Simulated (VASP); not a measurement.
A run of VASP 6.6.1:

File INCAR:

```
SYSTEM = SnCl2
PREC = Accurate
ENCUT = 520
EDIFF = 1E-6
ISMEAR = 0
SIGMA = 0.02
LREAL = .FALSE.
LASPH = .TRUE.
NELM = 100
ALGO = Fast
ISIF = 2
LWAVE = .FALSE.
LCHARG = .TRUE.
LDIPOL = .TRUE.
IDIPOL = 3
DIPOL = 0.5 0.5 0.500
GGA = PE
IVDW = 12
LELF = .TRUE.
LVHAR = .TRUE.
LVACPOTAV = .TRUE.
NBANDS = 21
```

KPOINTS

```
Automatic mesh
0
G
  9 9 1
  0 0 0
```

File POSCAR:

```
SnCl2
1.0
    4.2293669363      0.0000000000      0.0000000000
   -2.1146834681      3.6627392087      0.0000000000
    0.0000000000      0.0000000000     32.0000000000
Sn Cl
1 2
Direct
    0.0000000000      0.0000000000      0.5000000000
    0.3333333333      0.6666666667      0.5474530904
    0.6666666667      0.3333333333      0.4525469096
```

Potentials or basis: VASP PAW PBE potentials, release 64 (Sn_d, Cl).

The run is started by

```console
$ cat potpaw_PBE.64/Sn_d/POTCAR potpaw_PBE.64/Cl/POTCAR > POTCAR
$ mpirun -np 1 vasp_std > vasp.out
```

Hardware: 1 thread of Intel(R) Xeon(R) 6975P-C (Granite Rapids), on a shared host.

Problem. How long does it take, and how much memory?

Solution. It took 2.1 min on 1 thread of Intel(R) Xeon(R) 6975P-C (Granite Rapids) (shared host), peak memory 0.58 GiB. Counts: scf iterations 21, k points 12.
